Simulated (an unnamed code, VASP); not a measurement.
**CaBrCl in VASP and in the unnamed code**

```
Ca Cl Br
1.0
     3.97301    0.00000    0.00000
    -1.98651    3.44073    0.00000
     0.00000    0.00000   32.00000
Ca Cl Br
1 1 1
Direct
  0.00000 0.00000 0.50258
  0.33333 0.66667 0.54561
  0.66667 0.33333 0.45181
```

Change from the starting cell: biaxial strain -0.040, atoms relaxed.

Alike in both runs: task relaxation of the atoms; functional PBE; dispersion D3(BJ); k mesh 6 × 6 × 1; occupations gaussian, width 0.02 eV; no spin polarisation.

|  | VASP | unnamed code |
| --- | --- | --- |
| version | VASP 6.6.1 | unnamed code |
| potentials or method | VASP PAW PBE potentials, release 64 (Ca_sv, Cl, Br) | scalar-relativistic, plane waves, PAW |
| plane-wave cutoff (eV) | 520 | 420 |
| valence electrons in the cell | 24 | 24 |

|  | VASP | unnamed code | unnamed code less VASP |
| --- | --- | --- | --- |
| gap on the k mesh at the Fermi level, each at its own relaxed structure (eV) | 4.75 | 4.76 | +0.010 |
| energy change over the relaxation (meV/atom) | -12 | -11 | +1.2 |

The unnamed code warned: «stress_scf_threshold_loose».

Cost of the runs:

- unnamed code: 35 s of wall time on 1 thread (processor not recorded), started by `dft run input.yaml --threads 1 --pin off --max-ram 3072MiB --backend cpu --events-out ev --progress --plain --runs-dir out`.

Each run was timed once on a host shared with other jobs, which can slow it. The unnamed code's time covers its whole relaxation, of 4 steps. The unnamed code was a development build. These times show the scale of the cost.
